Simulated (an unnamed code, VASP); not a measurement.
# Cross-check of ZnCl2 between VASP and the unnamed code

Aim: how closely do two programs agree when they are given the same cell, functional and k mesh? The cell is generated by rule, not measured, and may not be a known phase. Of the first pair: The structure shown is the start of the unnamed-code relaxation below; VASP solves that cell, so the two are compared at the walk's first step.

Calculated with the unnamed code; plane waves, with VASP 6.6.1 beside it; PBE with D3(BJ).

## Step 1: Starting point

It takes space group P-3m1 (No. 164, trigonal). Conventional cell: a = 3.680 Å, b = 3.680 Å, c = 5.900 Å, α = 90.00°, β = 90.00°, γ = 120.00°. Cl has 3 Zn at 2.52 Å nearest. Nearest to Zn lie 6 Cl at 2.52 Å. Farther neighbours and most contacts between anions are not listed.

## Step 2: unnamed code: relaxation, PBE with D3(BJ)

The unnamed code runs on its default PAW (the set named soft_2) files.

The two programs are compared at the cell with which this relaxation starts, whose forces are those of its first step.

input.yaml

```yaml
crystal:
  lattice:
    - [3.68, 0.0, 0.0]
    - [-1.84, 3.1869734859, 0.0]
    - [0.0, 0.0, 5.9]
  atoms:
    - { symbol: Cl, position: [0.3333333333, 0.6666666667, 0.0] }
    - { symbol: Zn, position: [0.0, 0.0, 0.2288135593] }
    - { symbol: Cl, position: [0.6666666667, 0.3333333333, 0.4576271186] }
kpoints:
  mp_grid: { grid: [8, 8, 4] }
scf:
  occupations: { method: fixed }
  max_iter: 120
hamiltonian:
  xc: pbe
  dispersion: d3bj
output: {}
relax:
  f_tol: 0.01
  max_steps: 40
  cell: { fix: [a, b, angles] }
```

Started as:

```sh
$ dft run input.yaml --threads 4 --pin off --max-ram 10240MiB --backend cpu --events-out ev --progress --plain --runs-dir out
```

Numbers of over 12 decimals in the logs are rounded to 6 here.

Log:

```text
Engine: dft, x86_64-unknown-linux-gnu
Pseudopotentials: kind: paw
Pseudopotential: Cl, paw, valence charge 7, recommended cutoff 420 eV (normal), Cl.paw
Pseudopotential: Zn, paw, valence charge 12, recommended cutoff 420 eV (normal), Zn.paw
Functional definition: PBE
  parameter kappa = 0.804
  parameter beta = 0.066725
  exchange = pbe_x(kappa = kappa, mu = beta*pi^2/3)
  correlation = pbe_c(beta = beta)
Crystal: 3 atoms, lattice volume = 69.196 Å³
Basis set: ecut = 420 eV, 1387 PW (Γ), exchange–correlation on 50×50×80 points (8 copies of the dense FFT grid, shifted against one another)
Bands: 17, of which v1, the nominal top of the filled ones, is band 13 counted from 1 (12 counted from 0)
Symmetry: 12 space group operations
Space group: P-3m1 (ITA 164), of the structure as read, at distance tolerance 4.1e-5 Å
k-points: 35 of 256
Non-local potential: Cl, projectors of the file, l = 0: 2, l = 1: 2, l = 2: 2
Non-local potential: Zn, projectors of the file, l = 0: 2, l = 1: 2, l = 2: 3, l = 3: 1
PAW form: soft (Blöchl's): semilocal exchange-correlation on the pseudo side does not see the compensation charge
PAW one-centre angular grid: Cl, 110 points (default); XC on 64 Gauss nodes
PAW one-centre angular grid: Zn, 590 points (default); XC on 64 Gauss nodes
Initial density: superposition of atomic densities (neutral atoms: chi_scale 0, normalization atom), corrected by the library's trained network
Initial wavefunctions: pseudopotential atomic-orbital guess
Functional: x = pbe(κ = 0.804, μ = 0.219515), c = pbe(β = 0.066725)
SCF iter   1: F=—  HF=-5481.904765 eV  |F-HF|=—  |Δ(HF+E_count)|=         —  Δρ=1.02e-3  dr2=8.88e-4  ethr=1.77e-3  ⟨swp⟩=4.9  Hψ=2881  notcnv=0  defer=67
preconditioner: auto → Resta (q_TF=auto, 2.318 Å⁻¹)  ε∞=4.4  [insulator: Δε(μ)=3.909 eV  Ē_g=12.339 eV  n_scr=22 (ndim 8)  ℏωp=22.8 eV  f_vac=0.111  ε∞_Penn≈4.4]
SCF iter   2: F=—  HF=-5481.904391 eV  |F-HF|=—  |Δ(HF+E_count)|=   3.75e-4  Δρ=4.24e-4  dr2=1.64e-4  ethr=3.42e-6  ⟨swp⟩=2.0  Hψ=1398  notcnv=0  defer=69
SCF iter   3: F=—  HF=-5481.904375 eV  |F-HF|=—  |Δ(HF+E_count)|=   1.57e-5  Δρ=2.90e-4  dr2=6.63e-5  ethr=6.30e-7  ⟨swp⟩=2.0  Hψ=977  notcnv=0  defer=67
SCF iter   4: F=—  HF=-5481.904383 eV  |F-HF|=—  |Δ(HF+E_count)|=   8.13e-6  Δρ=1.06e-4  dr2=7.07e-6  ethr=2.55e-7  ⟨swp⟩=2.0  Hψ=1022  notcnv=0  defer=44
SCF iter   5: F=—  HF=-5481.904382 eV  |F-HF|=—  |Δ(HF+E_count)|=   1.08e-6  Δρ=5.11e-5  dr2=2.11e-6  ethr=2.72e-8  ⟨swp⟩=2.3  Hψ=888  notcnv=0  defer=42
SCF iter   6: F=—  HF=-5481.904383 eV  |F-HF|=—  |Δ(HF+E_count)|=   6.78e-7  Δρ=1.65e-5  dr2=2.54e-7  ethr=8.11e-9  ⟨swp⟩=2.0  Hψ=1035  notcnv=0  defer=50
SCF iter   7: F=-5481.904383 eV  HF=-5481.904383 eV  |F-HF|=5.77e-9  |Δ(HF+E_count)|=   3.10e-8  Δρ=1.66e-6  dr2=2.84e-9  ethr=3.85e-10  ⟨swp⟩=4.0  Hψ=2098  notcnv=0
SCF 1 converged in 7 iterations: F = -5481.904383 eV  dr2 = 2.84e-9
  greatest PAW one-centre occupation: 0.990 electrons in one spin orbital (limit 2), on the Zn atom at site 1 (counted from 0), in its partial waves of l = 2
relax step   1: F+E_penalty+E_count = -5481.90438274 eV  Δ(F+E_penalty+E_count) = +0.000e0 eV  max|allowed force component| = 1.537e-1 eV/Å  Δτ_max = 0.0000 Å  P = -2.877 GPa  Ω = 69.196 Å³  fix = [a, b, alpha, beta, gamma]  reactions: a -3.618, b -3.618 GPa  (7 SCF iters, dr2 threshold 1.00e-7 eV, accepted)
[...]
relax step   3: F+E_penalty+E_count = -5481.91208284 eV  Δ(F+E_penalty+E_count) = -1.959e-3 eV  max|allowed force component| = 2.120e-2 eV/Å  Δτ_max = 0.0163 Å  P = -2.047 GPa  Ω = 67.476 Å³  energy of the carried Pulay correction = +4.704e-4 eV  fix = [a, b, alpha, beta, gamma]  reactions: a -3.039, b -3.039 GPa  (6 SCF iters, dr2 threshold 1.84e-7 eV, accepted)
[...]
relax step   4: F+E_penalty+E_count = -5481.91267428 eV  Δ(F+E_penalty+E_count) = -5.914e-4 eV  max|allowed force component| = 4.583e-4 eV/Å  Δτ_max = 0.0155 Å  P = -2.023 GPa  Ω = 66.732 Å³  energy of the carried Pulay correction = +6.775e-4 eV  fix = [a, b, alpha, beta, gamma]  reactions: a -3.057, b -3.057 GPa  (6 SCF iters, dr2 threshold 2.81e-8 eV, accepted)
[...]
relax step   5: F+E_penalty+E_count = -5481.91265139 eV  Δ(F+E_penalty+E_count) = +2.289e-5 eV  max|allowed force component| = 1.416e-4 eV/Å  Δτ_max = 0.0024 Å  P = -2.046 GPa  Ω = 66.874 Å³  energy of the carried Pulay correction = +6.379e-4 eV  fix = [a, b, alpha, beta, gamma]  reactions: a -3.068, b -3.068 GPa  (8 SCF iters, accepted)
[...]
relax step   6: F+E_penalty+E_count = -5481.91208240 eV  Δ(F+E_penalty+E_count) = +5.690e-4 eV  max|allowed force component| = 2.584e-4 eV/Å  Δτ_max = 0.0000 Å  P = -2.047 GPa  Ω = 66.874 Å³  fix = [a, b, alpha, beta, gamma]  reactions: a -3.067, b -3.067 GPa  stress off target by 7.37e-3 GPa on what of the cell is left free  SCF on the basis re-selected at this cell (its energy is not comparable with the rows above)  (6 SCF iters)
basis re-selected at this cell: Δ(F+E_penalty+E_count) = +5.690e-4 eV, ΔP = -0.002 GPa vs the last step (what re-selecting the basis moved, of the pressure what is left beyond the Pulay correction that the steps carried, after the strain that the cell walked since its last selection, with what the two solves' SCF thresholds leave and, on support functions, any second-order correction that the steps lacked; it is no m [...]
SCF converged after 6 iterations
Free energy (F): -5481.912082 eV
Harris-Foulkes:  -5481.912082 eV  (|F-HF|=1.00e-11)
Internal energy: -5481.912082 eV  (E = F + TS)
E sigma→0 (E₀):  -5481.912082 eV
Fermi energy:    2.629106 eV
--- Per-component energies (eV) ---
  E_band       = -51.688240
  E_kinetic    = 451.806071
  E_local      = -2728.211075  (includes V_loc(G=0)·N_el)
  E_nonlocal   = 676.620892
  E_hartree    = 1120.760883
  E_xc         = -349.352638
  E_vxc        = -293.390304  (∫ρ·V_xc dr)
  E_paw        = -3151.894734  (= ΣΔE_a)
  E_vpaw       = -400.035432  (= ΣTr[D̂ρ^β])
  E_aug_tail   = -0.000192  (compensation charges beyond the density's cutoff)
  E_ewald      = -1500.967847
  E_disp       = -0.673443  (pairwise vdW)
  E_smearing   = -0.000000  (= −TS)
  E_closure    = 0.000000  (closes the sum)
  Σ components = -5481.912082   (vs F -5481.912082, Δ=0.00e0)
--- Forces (eV/Å), atoms counted from 1 ---
  atom   1  Cl     0.00000000     0.00000000    -0.00025843
  atom   2  Zn     0.00000000     0.00000000     0.00000000
  atom   3  Cl     0.00000000    -0.00000000     0.00025843
  max |Σ_I F_I| component: 3.70e-17 eV/Å
--- Stress (GPa, compression-positive) ---
       -3.067488       0.000000      -0.000000
        0.000000      -3.067488       0.000000
       -0.000000       0.000000      -0.007371
  P = ⅓ Tr σ = -2.0474 GPa (-20.474 kbar)
--- Relaxed structure (5 steps of the walk, 5 accepted, 1 SCFs on fresh bases) ---
  F+E_penalty+E_count = -5481.91208240 eV   max|allowed force component| = 2.584e-4 eV/Å   (the final SCF, on the basis selected at the relaxed cell)
  cell:  # Å, volume = 66.8740 Å³
    - [3.680000, 0, 0]
    - [-1.840000, 3.186973, 0]
    - [0, 0, 5.702048]
  atoms:
    - { symbol: Cl, position: [0.333333, 0.666667, -0.00313007] }
    - { symbol: Zn, position: [0, 0, 0.228814] }
    - { symbol: Cl, position: [0.666667, 0.333333, 0.460757] }
```

Wall time 2.8 s (4 threads of Intel Xeon Platinum 8488C (Sapphire Rapids), shared host); peak memory 0.45 GiB.

In the SCF lines HF is the Harris–Foulkes energy and dr2 the Hartree energy of the density residual, in eV; the loop may stop once dr2 is under the threshold and the program's other checks hold. Hψ counts applications of the Hamiltonian.

## Step 3: VASP: single point, PBE with D3(BJ), start cell, pair 1

The same cell, functional and mesh now go to VASP, with its own data sets.

Lines of VASP's logs that name or quote its potential files are left out.

INCAR

```
SYSTEM = ZnCl2
PREC = Accurate
ENCUT = 400
EDIFF = 1E-06
NELM = 120
ISMEAR = 0
SIGMA = 0.01
LREAL = .FALSE.
ALGO = Normal
GGA = PE
IVDW = 12
NBANDS = 19
LORBIT = 11
LWAVE = .FALSE.
LCHARG = .FALSE.
ISIF = 2
LASPH = .TRUE.
GGA_COMPAT = .FALSE.
EFERMI = MIDGAP
```

POSCAR

```
ZnCl2
1.0
    3.6800000000      0.0000000000      0.0000000000
   -1.8400000000      3.1869730000      0.0000000000
    0.0000000000      0.0000000000      5.9000000000
Cl Zn
2 1
Direct
    0.3333333333      0.6666666667      1.0000000000
    0.6666666667      0.3333333333      0.4576271186
    0.0000000000      0.0000000000      0.2288135593
```

KPOINTS

```
Automatic mesh
0
Gamma
8 8 4
0 0 0
```

Potentials, in the order of the species: Cl and Zn (PBE family, release 64).

Started as:

```sh
$ mpirun -np 1 vasp_std
```

Log:

```text
[banner, memory and clock lines left out]
running    1 mpi-ranks, on    1 nodes
 distrk:  each k-point on    1 cores,    1 groups
 distr:  one band on    1 cores,    1 groups

 POSCAR found type information on POSCAR ClZn
 POSCAR found :  2 types and       3 ions
 LDA part: xc-table for (Slater+PW92), standard interpolation
 POSCAR, INCAR and KPOINTS ok, starting setup
 FFT: planning ... GRIDC
 FFT: planning ... GRID_SOFT
 FFT: planning ... GRID
 WAVECAR not read
 entering main loop
       N       E                     dE             d eps       ncg     rms          rms(c)
DAV:   1     0.172585799967E+03    0.17259E+03   -0.10718E+04  1330   0.123E+03
DAV:   2     0.762909457507E+01   -0.16496E+03   -0.15929E+03  1503   0.277E+02
DAV:   3    -0.826099943256E+01   -0.15890E+02   -0.15814E+02  1541   0.938E+01
DAV:   4    -0.854516031308E+01   -0.28416E+00   -0.28389E+00  1719   0.135E+01
DAV:   5    -0.854954485382E+01   -0.43845E-02   -0.43841E-02  1628   0.160E+00    0.646E+00
DAV:   6    -0.801839158893E+01    0.53115E+00   -0.85352E-01  1657   0.366E+01    0.492E+00
DAV:   7    -0.798879325122E+01    0.29598E-01   -0.49800E-01  1589   0.527E+00    0.238E+00
DAV:   8    -0.798680425250E+01    0.19890E-02   -0.67547E-02  1736   0.417E+00    0.432E-01
DAV:   9    -0.798576910816E+01    0.10351E-02   -0.12861E-02  1606   0.326E+00    0.154E-01
DAV:  10    -0.798587340696E+01   -0.10430E-03   -0.19544E-03  1692   0.510E-01    0.659E-02
DAV:  11    -0.798592863895E+01   -0.55232E-04   -0.50720E-04  1702   0.543E-01    0.384E-02
DAV:  12    -0.798592609026E+01    0.25487E-05   -0.15943E-04  1754   0.204E-01    0.190E-02
DAV:  13    -0.798592712389E+01   -0.10336E-05   -0.18646E-05  1606   0.327E-02    0.735E-03
DAV:  14    -0.798592632452E+01    0.79937E-06   -0.16924E-06  1395   0.335E-02
   1 F= -.86364560E+01 E0= -.86364560E+01  d E =0.000000E+00
```

OUTCAR, selected parts (step 3):

```text
ion  position               nearest neighbor table
   1  0.333  0.667  0.000-   3 2.52   3 2.52   3 2.52
   2  0.667  0.333  0.458-   3 2.52   3 2.52   3 2.52
   3  0.000  0.000  0.229-   1 2.52   2 2.52   2 2.52   1 2.52   2 2.52   1 2.52

  LATTYP: Found a hexagonal cell.
 ALAT       =     3.6800000000
 C/A-ratio  =     1.6032608696

 Subroutine GETGRP returns: Found 12 space group operations
 (whereof  6 operations were pure point group operations)

The static configuration has the point symmetry C_3v.
 The point group associated with its full space group is D_3d.

 Found     35 irreducible k-points:

   k-points           NKPTS =     35   k-points in BZ     NKDIM =     35   number of bands    NBANDS=     19

   dimension x,y,z NGX =    24 NGY =   24 NGZ =   40
   dimension x,y,z NGXF=    48 NGYF=   48 NGZF=   80

   ENCUT  =  400.0 eV  29.40 Ry    5.42 a.u.   6.00  6.00  9.62*2*pi/ulx,y,z

   NELECT =      26.0000    total number of electrons

 k-points in reciprocal lattice and weights: Automatic mesh
   0.00000000  0.00000000  0.00000000       0.004
   0.12500000  0.00000000  0.00000000       0.023
   0.25000000  0.00000000  0.00000000       0.023
   0.37500000 -0.00000000  0.00000000       0.023
   0.50000000  0.00000000  0.00000000       0.012
   0.12500000  0.12500000  0.00000000       0.023
   0.25000000  0.12500000  0.00000000       0.047
   0.37500000  0.12500000  0.00000000       0.047
   0.25000000  0.25000000  0.00000000       0.023
[...]
0.25000000  0.25000000  0.50000000       0.023
   0.37500000  0.25000000  0.50000000       0.023

 average (electrostatic) potential at core
       1 -94.0767       2 -94.0767       3 -37.5422

 E-fermi :   1.5234

 k-point     1 :       0.0000    0.0000    0.0000
  band No.  band energies     occupation
    ...
      9      -0.8553      2.00000
     10      -0.8553      2.00000
     11      -0.5536      2.00000
     12      -0.5536      2.00000
     13      -0.4578      2.00000
     14       3.4753      0.00000
     15       6.0538      0.00000
     16       8.6735      0.00000
     17       8.6735      0.00000
     18      10.3641      0.00000
    ...

 k-point     2 :       0.1250    0.0000    0.0000
  band No.  band energies     occupation
    ...
      9      -1.4759      2.00000
     10      -1.1009      2.00000
     11      -0.8529      2.00000
     12      -0.4772      2.00000
     13      -0.4552      2.00000
     14       4.0114      0.00000
     15       6.6091      0.00000
     16       7.9473      0.00000
     17       8.9193      0.00000
     18      10.7740      0.00000
    ...

 k-point     3 :       0.2500    0.0000    0.0000
  band No.  band energies     occupation
    ...
      9      -2.3942      2.00000
     10      -1.5495      2.00000
     11      -1.5262      2.00000
     12      -0.4885      2.00000
     13      -0.4459      2.00000
     14       4.6280      0.00000
     15       6.9232      0.00000
     16       8.3027      0.00000
     17       9.2954      0.00000
     18       9.9381      0.00000
    ...

 Edisp (eV)   -0.65053

  Total      -1.61670    -1.61670    -0.65737     0.00000     0.00000     0.00000
  in kB     -37.43355   -37.43354   -15.22107     0.00000     0.00000     0.00000
  external pressure =      -30.03 kB  Pullay stress =        0.00 kB

  energy-cutoff  :      400.00
  volume of cell :       69.20
      direct lattice vectors                 reciprocal lattice vectors
     3.680000000  0.000000000  0.000000000     0.271739130  0.156888684  0.000000000
    -1.840000000  3.186973000  0.000000000     0.000000000  0.313777368  0.000000000
     0.000000000  0.000000000  5.900000000     0.000000000  0.000000000  0.169491525

 POSITION                                       TOTAL-FORCE (eV/Angst)
 -----------------------------------------------------------------------------------
     -0.00000      2.12465      0.00000         0.000000      0.000000      0.140789
      1.84000      1.06232      2.70000        -0.000000     -0.000000     -0.140789
      0.00000      0.00000      1.35000        -0.000000      0.000000      0.000000
 -----------------------------------------------------------------------------------
    total drift:                                0.000000     -0.000000      0.000372

  FREE ENERGIE OF THE ION-ELECTRON SYSTEM (eV)
  ---------------------------------------------------
  free  energy   TOTEN  =        -8.6364560485 eV

  energy  without entropy=       -8.6364560485  energy(sigma->0) =       -8.63645605

 total charge
# of ion       s       p       d       tot
------------------------------------------
    1        1.603   3.502   0.000   5.106
    2        1.603   3.502   0.000   5.106
    3        0.393   0.310   9.835  10.539
--------------------------------------------------
tot          3.600   7.315   9.835  20.750

[... 3 further parts left out ...]
```

The gap is read on the k-mesh alone, so it is an upper bound where the band edges lie off the mesh.

## Step 4: Differences

Known differences besides the potentials themselves: fixed occupations in the unnamed code, narrow Gaussian smearing in VASP; the cutoff is 420 eV in the unnamed code and 400 eV in VASP. Total energies have different zeros and are not compared.

Forces (eV/Å; atoms numbered as in POSCAR):

```csv
atom,"unnamed code x, y, z","VASP x, y, z"
Cl1,"0.000, 0.000, 0.154","0.000, 0.000, 0.141"
Cl2,"0.000, 0.000, -0.154","0.000, 0.000, -0.141"
Zn3,"0.000, 0.000, 0.000","0.000, 0.000, 0.000"
```

The forces differ by 6.1 meV/Å r.m.s., which is 9.2 % of the r.m.s. force of 0.066 eV/Å (both taken over all components).

## Step 5: unnamed code: relaxation, PBE with D3(BJ)

This run makes the geometry at which the two programs are then compared. The cell compared in this pair holds 66.87 Å³, against 69.20 Å³ for the pair before.

The structure compared here is the end of the unnamed-code relaxation.

This is the run of step 2 again, met here at its other cell.

## Step 6: VASP: single point, PBE with D3(BJ), cell relaxed in part, pair 2

The same cell, functional and mesh now go to VASP, with its own data sets.

Edit INCAR of step 3 so:

```diff
@@ -2,3 +2,3 @@
 PREC = Accurate
-ENCUT = 400
+ENCUT = 500
 EDIFF = 1E-06
```

POSCAR

```
ZnCl2
1.0
    3.6800000000      0.0000000000      0.0000000000
   -1.8400000000      3.1869734859      0.0000000000
    0.0000000000      0.0000000000      5.7020480038
Cl Zn
2 1
Direct
    0.3333333333      0.6666666667      0.9968699273
    0.6666666667      0.3333333333      0.4607571913
    0.0000000000      0.0000000000      0.2288135593
```

KPOINTS is that of step 3.

Started as:

```sh
$ mpirun -np 1 vasp_std
```

Log:

```text
[... set-up lines as in an earlier step ...]
 entering main loop
       N       E                     dE             d eps       ncg     rms          rms(c)
DAV:   1     0.193256953759E+03    0.19326E+03   -0.12100E+04  1330   0.142E+03
DAV:   2     0.105095367742E+02   -0.18275E+03   -0.17498E+03  1473   0.312E+02
DAV:   3    -0.814513349802E+01   -0.18655E+02   -0.18549E+02  1524   0.104E+02
DAV:   4    -0.851846299059E+01   -0.37333E+00   -0.37294E+00  1757   0.157E+01
[...]
DAV:  12    -0.797170405674E+01    0.52511E-05   -0.17501E-04  1772   0.230E-01    0.193E-02
DAV:  13    -0.797170532891E+01   -0.12722E-05   -0.20680E-05  1580   0.333E-02    0.755E-03
DAV:  14    -0.797170461680E+01    0.71211E-06   -0.16619E-06  1408   0.319E-02
   1 F= -.86450098E+01 E0= -.86450098E+01  d E =0.000000E+00
```

Parts of OUTCAR (step 6):

```text
 Edisp (eV)   -0.67331

  Total      -1.27095    -1.27095     0.00489     0.00000     0.00000     0.00000
  in kB     -30.44955   -30.44955     0.11720     0.00000     0.00000     0.00000
  external pressure =      -20.26 kB  Pullay stress =        0.00 kB

 POSITION                                       TOTAL-FORCE (eV/Angst)
 -----------------------------------------------------------------------------------
     -0.00000      2.12465      5.68420        -0.000000     -0.000000     -0.012383
      1.84000      1.06232      2.62726         0.000000      0.000000      0.012383
      0.00000      0.00000      1.30471         0.000000      0.000000     -0.000000
 -----------------------------------------------------------------------------------
    total drift:                               -0.000000     -0.000001      0.000331

  FREE ENERGIE OF THE ION-ELECTRON SYSTEM (eV)
  ---------------------------------------------------
  free  energy   TOTEN  =        -8.6450097764 eV

  energy  without entropy=       -8.6450097764  energy(sigma->0) =       -8.64500978

[... 1 part as in an earlier step ...]

[... 2 further parts left out ...]
[key lines of the parts left out:]
E-fermi :   1.8584
```

The run ends at a pressure of -2.03 GPa, with forces up to 0.012 eV/Å.

## Step 7: Comparison

What differs besides the data sets and the points named for the pairs above, as far as they apply: the cutoff is 420 eV in the unnamed code and 500 eV in VASP; the unnamed code's pressure holds a Pulay correction, VASP's none. Total energies have different zeros and are not compared.

The two programs side by side:

```csv
quantity,unnamed code,VASP,difference
pressure (GPa),-2.05,-2.03,-0.02
gap on the k mesh (eV),3.857,3.859,-0.002
```

The largest component of a force difference here is 12 meV/Å. A gap on the mesh is an upper bound, since the band edges may lie between its points.

## Step 8: Summary of results

* r.m.s. force difference (single point, PBE with D3(BJ), start cell, pair 1): 6.1 meV/Å
* difference in gap on the k mesh (single point, PBE with D3(BJ), cell relaxed in part, pair 2): -0.0021 eV

In words: The r.m.s. force difference is 6.1 meV/Å (single point, PBE with D3(BJ), start cell, pair 1), within the 12 meV/Å picked in this series as the mark of a large difference. How closely two codes agree says nothing of how well the functional describes the real material.

[Lines on the potential files, build, host, timing and source positions are cut from VASP's logs without a mark.]

[Logs are printed without paths, hosts, clocks, repeated set-up lines and the standing remarks that a program may print on its own settings, such as how far it seeks lower states.]

[Hosts, paths, dates, database ids (printed as entryN), source tags and the programs' standing remarks are cut or masked in the printed files.]

[VASP runs that did not converge can be left out without a line of their own.]
